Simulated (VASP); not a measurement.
Computed with PBE GGA, VASP's PBE PAW potentials (set 64) (plane waves; VASP 6.6.1).

VASP input:

POSCAR:
```
YN
1
    0.0000000000     2.4400000000     2.4400000000
    2.4400000000     0.0000000000     2.4400000000
    2.4400000000     2.4400000000     0.0000000000
Y N
1 1
Direct
 -0.0173910000   0.0022720000   0.0106980000
  0.5173910000   0.4977280000   0.4893020000
```

File KPOINTS:
```
Automatic mesh
0
Gamma
7 7 7
0 0 0
```

INCAR:
```
SIGMA=0.05   # width (eV)
LASPH=.TRUE.
NELM=100   # most electronic steps
ISMEAR=-1
ALGO=Normal   # blocked Davidson
LMAXMIX=4   # l cut-off of mixed one-centre charges
ENCUT=400   # plane-wave cut-off (eV)
EDIFF=1E-6   # SCF stop (eV)
LREAL=.FALSE.   # projection in real space or not
LCHARG=.FALSE.
LWAVE=.FALSE.
PREC=Accurate
SYSTEM=YN
ISIF=2   # forces and stress, cell fixed
GGA=PE
```

POTCAR, in this order: Y_sv N (PBE.64 set). Program: vasp_std.

At this cut-off the stress carries a Pulay error, which pulls relaxed volumes low.

Estimate the energy per atom (σ→0), largest force.

```json
{
  "energy per atom (σ→0)": "-9.110 eV/atom",
  "largest_force": "0.185 eV/Å"
}
```

File OSZICAR:
```
...
DAV:   7    -0.182374452985E+02    0.16225E+00   -0.12461E+00  5048   0.849E+00    0.240E+01
DAV:   8    -0.182293599166E+02    0.80854E-02   -0.27108E-01  5008   0.475E+00    0.792E+00
DAV:   9    -0.182187352443E+02    0.10625E-01   -0.48600E-02  5296   0.178E+00    0.821E-01
DAV:  10    -0.182188628989E+02   -0.12765E-03   -0.81736E-04  4848   0.281E-01    0.668E-01
DAV:  11    -0.182190335193E+02   -0.17062E-03   -0.78158E-04  4632   0.309E-01    0.746E-02
DAV:  12    -0.182190333447E+02    0.17456E-06   -0.52370E-05  4944   0.674E-02    0.109E-01
DAV:  13    -0.182190331539E+02    0.19085E-06   -0.39492E-06  5852   0.163E-02
   1 F= -.18219033E+02 E0= -.18219010E+02  d E =-.455001E-04
```

The structure is a typed YN crystal. The cell was not relaxed at this level, atoms are displaced from their ideal sites.
